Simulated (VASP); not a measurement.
Method: LDA (Ceperley-Alder, Perdew-Zunger), VASP's LDA PAW potentials (set 64) (plane waves; VASP).

VASP ran on this input.

KPOINTS:
```
Automatic
0
gamma
  5 7 7
```

### INCAR
```
# general
SYSTEM               =  SiC
PREC                 =  Accurate
ENCUT                =  620
LREAL                =  .FALSE.
LASPH                =  .TRUE.

# electronic loop
EDIFF                =  1E-6
NELM                 =  100
ALGO                 =  Normal

# smearing
ISMEAR               =  0
SIGMA                =  0.05

# ions
IBRION               =  2
NSW                  =  30
ISIF                 =  3
EDIFFG               =  -0.01

# output
LWAVE                =  .FALSE.
LCHARG               =  .FALSE.

# other
LATTICE_CONSTRAINTS  =  .FALSE. .FALSE. .TRUE.
```

File POSCAR:
```
SiC
1.0
  4.2429982151   0.0000000000   0.0000000000
  0.0000000000   3.0639139919   0.0000000000
  0.0000000000   0.0000000000   3.0794609315
Si C
2 2
Cartesian
  0.0011401836   0.0000000000   0.0000000000
  2.1226392911   1.5319569959   1.5397304657
  1.0596093702   0.0000000000   1.5397304657
  3.1811084778   1.5319569959   0.0000000000
```

POTCAR, in this order: Si C (LDA.64 set). Program: vasp_std.

Output of the run:

**OSZICAR**
```
       N       E                     dE             d eps       ncg     rms          rms(c)
DAV:   1     0.386886486128E+02    0.38689E+02   -0.82433E+03  1152   0.134E+03
DAV:   2    -0.343379682538E+02   -0.73027E+02   -0.67874E+02  1688   0.204E+02
DAV:   3    -0.375067910221E+02   -0.31688E+01   -0.31537E+01  1500   0.425E+01
DAV:   4    -0.375422641473E+02   -0.35473E-01   -0.35450E-01  1440   0.539E+00
DAV:   5    -0.375428567303E+02   -0.59258E-03   -0.59248E-03  1476   0.652E-01    0.133E+01
DAV:   6    -0.334530100734E+02    0.40898E+01   -0.11945E+01  1428   0.222E+01    0.615E+00
DAV:   7    -0.333125261925E+02    0.14048E+00   -0.11259E+00  1492   0.714E+00    0.249E+00
DAV:   8    -0.332741327093E+02    0.38393E-01   -0.70599E-02  1348   0.188E+00    0.651E-01
DAV:   9    -0.332700183418E+02    0.41144E-02   -0.87319E-03  1488   0.688E-01    0.128E-01
DAV:  10    -0.332700570789E+02   -0.38737E-04   -0.47801E-04  1384   0.175E-01    0.661E-02
DAV:  11    -0.332700590272E+02   -0.19483E-05   -0.15098E-05  1496   0.376E-02    0.200E-02
DAV:  12    -0.332700575463E+02    0.14809E-05   -0.28987E-06  1304   0.109E-02    0.538E-03
DAV:  13    -0.332700574765E+02    0.69877E-07   -0.65321E-07   924   0.526E-03
   1 F= -.33270057E+02 E0= -.33270057E+02  d E =-.332701E+02
```

OUTCAR:
```
------------------------ aborting loop because EDIFF is reached ----------------------------------------
  FORCE on cell =-STRESS in cart. coord.  units (eV):
  Direction    XX          YY          ZZ          XY          YZ          ZX
  --------------------------------------------------------------------------------------
  Total        1.7774541      0.6607195      0.0187005      0.0000000      0.0000000      0.0000000
  in kB       71.1352514     26.4425655      0.7484095      0.0000000      0.0000000      0.0000000
  external PRESSURE =      32.7754088 kB  Pullay stress =       0.0000000 kB
  volume of cell :       40.03
      direct lattice vectors                 reciprocal lattice vectors
     4.242998215  0.000000000  0.000000000     0.235682399  0.000000000  0.000000000
     0.000000000  3.063913992  0.000000000     0.000000000  0.326379919  0.000000000
     0.000000000  0.000000000  3.079460931     0.000000000  0.000000000  0.324732160
  FREE ENERGIE OF THE ION-ELECTRON SYSTEM (eV)
  ---------------------------------------------------
  free  energy   TOTEN  =       -33.2700574765 eV

  energy  without entropy=      -33.2700574765  energy(sigma->0) =      -33.27005748

 reached required accuracy - stopping structural energy minimisation
```
(Selected blocks of OUTCAR.)

The compound is SiC in the zinc blende structure. This cell is a film held at an in-plane strain of -2 % and +0 %.
